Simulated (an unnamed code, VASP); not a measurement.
**Cross-check of Mg3SiO between VASP and the unnamed code**

Wanted: the spread between two codes on one cell, functional and k mesh. The cell is generated by rule, not measured, and may not be a known phase. The cell is taken from a series of runs on this material, whose earlier steps may have relaxed, scaled, displaced or heated it; both programs get it as it stands.

Program: the unnamed code. Level of theory: plane waves, with VASP 6.6.1 beside it; PBE. Results are calculated unless marked as measured.

The structure was built from a prototype and need not be the compound's stable phase.

## (1) Starting point

Symmetry: Imma, No. 74, orthorhombic system. The conventional cell has a = 5.970 Å, b = 8.443 Å, c = 5.970 Å, α = 90.00°, β = 90.00°, γ = 90.00°. Nearest to Mg lie 2 O at 2.12 Å and 4 Si at 2.88 to 3.10 Å and 8 Mg at 2.99 to 3.00 Å. Nearest to Mg lie 2 O at 2.12 Å and 4 Si at 2.77 to 3.21 Å and 8 Mg at 3.00 Å. Si has 12 Mg at 2.77 to 3.21 Å nearest. Nearest to O lie 6 Mg at 2.12 Å. Farther neighbours and most contacts between anions are not listed.

As a file:

```xyz
10
Lattice="4.2217 4.2217 0.0000 4.2217 0.0000 4.2217 4.2217 0.0000 -4.2217" Properties=species:S:1:pos:R:3 pbc="T T T"
Mg    4.2217    2.1108   -1.9553
Mg    4.2217    2.1108    1.9553
Mg    2.1108    0.0000    1.9553
Mg    2.1108    0.0000   -1.9553
Mg    6.4881    1.9553    0.0000
Mg   10.3986    2.2664    0.0000
Si    4.2217    0.0000    0.0000
Si    0.0000    0.0000    0.0000
O     6.3325    2.1108   -2.1108
O     6.3325    2.1108    2.1108
```

## (2) VASP: relaxation of cell and atoms, PBE

The relaxed volume is the usual yardstick between codes: in a stiff, nearly cubic crystal its relative difference is about their pressure difference at one cell divided by the bulk modulus.

Lines of VASP's logs that name or quote its potential files are left out.

INCAR

```
SYSTEM = Mg3SiO
PREC = Accurate
ENCUT = 600
EDIFF = 1E-07
NELM = 120
ISMEAR = 1
SIGMA = 0.2
LREAL = .FALSE.
ALGO = Normal
GGA = PE
NBANDS = 26
LORBIT = 11
LWAVE = .FALSE.
LCHARG = .FALSE.
ISIF = 3
IBRION = 2
NSW = 80
EDIFFG = -0.005
LASPH = .TRUE.
GGA_COMPAT = .FALSE.
NELMIN = 4
KPAR = 2
```

POSCAR

```
Mg3SiO
1.0
    4.2216620000      4.2216620000      0.0000000000
    4.2216620000      0.0000000000      4.2216620000
    4.2216620000      0.0000000000     -4.2216620000
Mg Si O
6 2 2
Direct
    0.5000000000      0.0184243788      0.4815756212
    0.5000000000      0.4815756212      0.0184243788
    0.0000000000      0.4815756212      0.0184243788
    0.0000000000      0.0184243788      0.4815756212
    0.4631512423      0.5368488761      0.5368488761
    0.5368489945      0.9631511239      0.9631511239
    0.0000000000      0.5000000000      0.5000000000
    0.0000000000      0.0000000000      0.0000000000
    0.5000000000      0.2500000000      0.7500000000
    0.5000000000      0.7500000000      0.2500000000
```

KPOINTS

```
Automatic mesh
0
Gamma
8 8 8
0 0 0
```

PAW data sets: Mg, Si and O (PBE family, release 64).

Command:

```
mpirun -np 2 vasp_std
```

Numbers of over 12 decimals in the logs are rounded to 6 here.

The log of the run:

```text
[banner, memory and clock lines left out]
running    2 mpi-ranks, on    1 nodes
 distrk:  each k-point on    1 cores,    2 groups
 distr:  one band on    1 cores,    1 groups

 POSCAR found type information on POSCAR MgSiO
 POSCAR found :  3 types and      10 ions
 LDA part: xc-table for (Slater+PW92), standard interpolation
 POSCAR, INCAR and KPOINTS ok, starting setup
 FFT: planning ... GRIDC
 FFT: planning ... GRID_SOFT
 FFT: planning ... GRID
 WAVECAR not read
 entering main loop
       N       E                     dE             d eps       ncg     rms          rms(c)
DAV:   1     0.124308463612E+03    0.12431E+03   -0.13524E+04  4940   0.113E+03
DAV:   2    -0.288929877673E+02   -0.15320E+03   -0.14159E+03  6312   0.192E+02
DAV:   3    -0.443703906722E+02   -0.15477E+02   -0.15334E+02  6266   0.619E+01
DAV:   4    -0.445476068920E+02   -0.17722E+00   -0.17704E+00  5690   0.730E+00
DAV:   5    -0.445489658457E+02   -0.13590E-02   -0.13588E-02  6012   0.684E-01    0.120E+01
DAV:   6    -0.401267789100E+02    0.44222E+01   -0.18473E+01  5670   0.255E+01    0.536E+00
DAV:   7    -0.400259636795E+02    0.10082E+00   -0.15851E+00  5138   0.694E+00    0.278E+00
DAV:   8    -0.399507898049E+02    0.75174E-01   -0.49621E-01  5716   0.416E+00    0.943E-01
DAV:   9    -0.399262716059E+02    0.24518E-01   -0.80332E-02  6040   0.199E+00    0.385E-01
DAV:  10    -0.399261333947E+02    0.13821E-03   -0.22203E-02  5224   0.633E-01    0.185E-01
DAV:  11    -0.399258927353E+02    0.24066E-03   -0.45677E-04  5766   0.129E-01    0.122E-01
DAV:  12    -0.399257970365E+02    0.95699E-04   -0.85186E-04  5260   0.171E-01    0.159E-02
DAV:  13    -0.399257991355E+02   -0.20990E-05   -0.71878E-05  5392   0.468E-02    0.864E-03
DAV:  14    -0.399257993951E+02   -0.25956E-06   -0.32784E-06  5504   0.947E-03    0.453E-03
DAV:  15    -0.399257992848E+02    0.11024E-06   -0.68170E-07  5314   0.446E-03    0.127E-03
DAV:  16    -0.399257993852E+02   -0.10044E-06   -0.26121E-07  4248   0.267E-03    0.166E-03
DAV:  17    -0.399257993812E+02    0.40097E-08   -0.79103E-08  2806   0.184E-03
   1 F= -.39925799E+02 E0= -.39926068E+02  d E =-.399258E+02
[...]
2 F= -.39927921E+02 E0= -.39928181E+02  d E =-.212127E-02
[...]
3 F= -.39928230E+02 E0= -.39928488E+02  d E =-.243066E-02
 curvature:  -0.78 expect dE=-0.114E-03 dE for cont linesearch -0.203E-07
 trial: gam= 0.04978 g(F)=  0.538E-05 g(S)=  0.141E-03 ort =-0.903E-05 (trialstep = 0.111E+01)
 search vector abs. value=  0.153E-03
 bond charge predicted
       N       E                     dE             d eps       ncg     rms          rms(c)
DAV:   1    -0.399285770679E+02   -0.34707E-03   -0.56344E-03  5610   0.483E-01    0.122E-01
DAV:   2    -0.399283087531E+02    0.26831E-03   -0.11803E-03  5772   0.232E-01    0.206E-02
DAV:   3    -0.399283050682E+02    0.36848E-05   -0.11156E-04  5140   0.583E-02    0.119E-02
DAV:   4    -0.399283027788E+02    0.22894E-05   -0.36188E-05  5478   0.339E-02    0.106E-02
DAV:   5    -0.399283003327E+02    0.24460E-05   -0.81040E-06  5860   0.183E-02    0.304E-03
DAV:   6    -0.399283000990E+02    0.23372E-06   -0.11112E-06  5164   0.578E-03    0.223E-03
DAV:   7    -0.399282999394E+02    0.15958E-06   -0.25400E-07  4182   0.331E-03    0.596E-04
DAV:   8    -0.399282998902E+02    0.49250E-07   -0.49920E-08  2610   0.114E-03
   4 F= -.39928300E+02 E0= -.39928573E+02  d E =-.698475E-04
 trial-energy change:   -0.000070  1 .order   -0.000073   -0.000162    0.000015
 step:   1.0032(harm=  1.0146)  dis= 0.00027  next Energy=   -39.928301 (dE=-0.706E-04)
 reached required accuracy - stopping structural energy minimisation
```

Parts of OUTCAR (step 2):

```text
ion  position               nearest neighbor table
   1  0.500  0.018  0.482-   9 2.12  10 2.12   8 2.88   7 2.88   4 2.99   4 2.99   5 3.00   6 3.00
                             6 3.00   5 3.00   3 3.00   3 3.00   7 3.10   8 3.10
   2  0.500  0.482  0.018-   9 2.12  10 2.12   8 2.88   7 2.88   3 2.99   3 2.99   5 3.00   6 3.00
                             6 3.00   5 3.00   4 3.00   4 3.00   7 3.10   8 3.10
   3  0.000  0.482  0.018-   9 2.12  10 2.12   7 2.88   8 2.88   2 2.99   2 2.99   6 3.00   5 3.00
                             5 3.00   6 3.00   1 3.00   1 3.00   8 3.10   7 3.10
   4  0.000  0.018  0.482-  10 2.12   9 2.12   7 2.88   8 2.88   1 2.99   1 2.99   6 3.00   5 3.00
                             5 3.00   6 3.00   2 3.00   2 3.00   8 3.10   7 3.10
   5  0.463  0.537  0.537-   9 2.12  10 2.12   8 2.77   7 2.99   7 2.99   2 3.00   1 3.00   3 3.00
                             4 3.00   3 3.00   4 3.00   1 3.00   2 3.00   8 3.21
   6  0.537  0.963  0.963-   9 2.12  10 2.12   7 2.77   8 2.99   8 2.99   4 3.00   3 3.00   2 3.00
                             1 3.00   2 3.00   1 3.00   4 3.00   3 3.00   7 3.21
   7  0.000  0.500  0.500-   6 2.77   2 2.88   3 2.88   4 2.88   1 2.88   5 2.99   5 2.99   3 3.10
                             1 3.10   2 3.10   4 3.10   6 3.21
   8  0.000  0.000  0.000-   5 2.77   4 2.88   3 2.88   1 2.88   2 2.88   6 2.99   6 2.99   2 3.10
                             3 3.10   1 3.10   4 3.10   5 3.21
   9  0.500  0.250  0.750-   1 2.12   2 2.12   4 2.12   3 2.12   6 2.12   5 2.12
  10  0.500  0.750  0.250-   1 2.12   2 2.12   3 2.12   4 2.12   6 2.12   5 2.12

  LATTYP: Found a face centered cubic cell.
 ALAT       =     8.4433240000

 Subroutine GETGRP returns: Found  8 space group operations
 (whereof  4 operations were pure point group operations)

The static configuration has the point symmetry C_2v.
 The point group associated with its full space group is D_2h.

 Found     95 irreducible k-points:

   k-points           NKPTS =     95   k-points in BZ     NKDIM =     95   number of bands    NBANDS=     26

   dimension x,y,z NGX =    48 NGY =   48 NGZ =   48
   dimension x,y,z NGXF=    96 NGYF=   96 NGZF=   96

   ENCUT  =  600.0 eV  44.10 Ry    6.64 a.u.  11.92 11.92 11.92*2*pi/ulx,y,z

   NELECT =      32.0000    total number of electrons

 k-points in reciprocal lattice and weights: Automatic mesh
   0.00000000  0.00000000  0.00000000       0.002
   0.12500000  0.00000000  0.00000000       0.008
   0.00000000 -0.12500000  0.12500000       0.004
   0.25000000  0.00000000  0.00000000       0.008
   0.00000000 -0.25000000  0.25000000       0.004
   0.37500000  0.00000000  0.00000000       0.008
   0.00000000 -0.37500000  0.37500000       0.004
   0.50000000  0.00000000  0.00000000       0.004
   0.00000000  0.50000000  0.50000000       0.002
[...]
-0.25000000  0.25000000  0.25000000       0.008
   0.50000000  0.25000000 -0.25000000       0.004

 average (electrostatic) potential at core
       1 -36.9078       2 -36.9078       3 -36.9078       4 -36.9078       5 -36.9016
       6 -36.9016       7 -83.2166       8 -83.2166       9 -71.4579      10 -71.4579

 E-fermi :   5.3234

 k-point     1 :       0.0000    0.0000    0.0000
  band No.  band energies     occupation
    ...
     12       1.9903      2.00000
     13       2.0038      2.00000
     14       4.8783      2.00723
     15       4.9271      2.01699
     16       4.9581      2.02689
     17       5.9731     -0.00004
     18       6.0175     -0.00001
     19       7.0617     -0.00000
     20       7.0690     -0.00000
     21       7.1160     -0.00000
    ...

 k-point     2 :       0.1250    0.0000    0.0000
  band No.  band energies     occupation
    ...
     12       2.1401      2.00000
     13       2.3683      2.00000
     14       3.8278      2.00000
     15       4.8770      2.00704
     16       4.9340      2.01891
     17       6.1168     -0.00000
     18       6.6305     -0.00000
     19       6.6824     -0.00000
     20       7.2226     -0.00000
     21       7.2317     -0.00000
    ...

 k-point     3 :       0.0000   -0.1250    0.1250
  band No.  band energies     occupation
    ...
     12       2.1290      2.00000
     13       2.4045      2.00000
     14       3.8721      2.00000
     15       4.8578      2.00483
     16       4.8990      2.01058
     17       6.0845     -0.00000
     18       6.6327     -0.00000
     19       6.6810     -0.00000
     20       7.1744     -0.00000
     21       7.2847     -0.00000
    ...

  Total       -0.0142130     -0.0142130     -0.0102729      0.0027163      0.0000000      0.0000000
  in kB       -0.1516086     -0.1516086     -0.1095799      0.0289745      0.0000000      0.0000000
  external PRESSURE =      -0.1375990 kB  Pullay stress =       0.0000000 kB

  energy-cutoff  :      600.00
  volume of cell :      150.20
      direct lattice vectors                 reciprocal lattice vectors
     4.207275227  4.207275227  0.000000000     0.000899012  0.236784511  0.000000000
     4.223310092 -0.016034865  4.210576557     0.117942749 -0.117942749  0.118748583
     4.223310092 -0.016034865 -4.210576557     0.117942749 -0.117942749 -0.118748583

 POSITION                                       TOTAL-FORCE (eV/Angst)
 -----------------------------------------------------------------------------------
      4.21529      2.09562     -1.94870         0.000000      0.000000      0.004310
      4.21529      2.09562      1.94870         0.000000      0.000000     -0.004310
      2.11166     -0.00802      1.94870         0.000000      0.000000     -0.004310
      2.11166     -0.00802     -1.94870         0.000000      0.000000      0.004310
      6.48136      1.93319      0.00000         0.002225     -0.002225      0.000000
     10.39584      2.22598      0.00000        -0.002225      0.002225      0.000000
      4.22121     -0.01393      0.00000         0.003121     -0.003121      0.000000
      4.20938      4.20517      0.00000        -0.003121      0.003121      0.000000
      6.32695      2.08760     -2.10529         0.000000      0.000000     -0.000000
      6.32695      2.08760      2.10529        -0.000000      0.000000     -0.000000
 -----------------------------------------------------------------------------------
    total drift:                               -0.000008     -0.000008      0.000000

  FREE ENERGIE OF THE ION-ELECTRON SYSTEM (eV)
  ---------------------------------------------------
  free  energy   TOTEN  =       -39.9282998902 eV

  energy  without entropy=      -39.9291184873  energy(sigma->0) =      -39.92857276

 reached required accuracy - stopping structural energy minimisation

 total charge
# of ion       s       p       d       tot
------------------------------------------
    1        0.156   0.148   0.046   0.349
    2        0.156   0.148   0.046   0.349
    3        0.156   0.148   0.046   0.349
    4        0.156   0.148   0.046   0.349
    5        0.157   0.149   0.046   0.351
    6        0.157   0.149   0.046   0.351
    7        0.756   0.916   0.000   1.672
    8        0.756   0.916   0.000   1.672
    9        1.557   3.507   0.000   5.065
   10        1.557   3.507   0.000   5.065
--------------------------------------------------
tot          5.564   9.734   0.274  15.571

[... 3 further parts left out ...]
```

CONTCAR:

```
Mg3SiO
   1.00000000000000
     4.2072752274616629    4.2072752274616629    0.0000000000000000
     4.2233100924131000   -0.0160348649514383    4.2105765568726863
     4.2233100924131000   -0.0160348649514383   -4.2105765568726863
  Mg              Si              O
     6     2     2
Direct
     0.5000000000000000    0.0185950013320643    0.4814049986679357
     0.5000000000000000    0.4814049986679357    0.0185950013320643
     0.0000000000000000    0.4814049986679357    0.0185950013320643
     0.0000000000000000    0.0185950013320643    0.4814049986679357
     0.4635755273472849    0.5364245910527179    0.5364245910527179
     0.5364247094527135    0.9635754089472821    0.9635754089472821
     0.0004963458623952    0.4995036541376047    0.4995036541376047
     0.9995036541376048    0.0004963458623952    0.0004963458623952
     0.5000000000000000    0.2500000000000000    0.7500000000000000
     0.5000000000000000    0.7500000000000000    0.2500000000000000
```

The run keeps the 8 symmetry operations of its start, so it cannot find a distortion of lower symmetry.

(Part 1 of 2 ends here.)

[Lines on the potential files, build, host, timing and source positions are cut from VASP's logs without a mark.]

[Logs are printed without paths, hosts, clocks, repeated set-up lines and the standing remarks that a program may print on its own settings, such as how far it seeks lower states.]

[Hosts, paths, dates, database ids (printed as entryN), source tags and the programs' standing remarks are cut or masked in the printed files.]

[VASP runs that did not converge can be left out without a line of their own.]
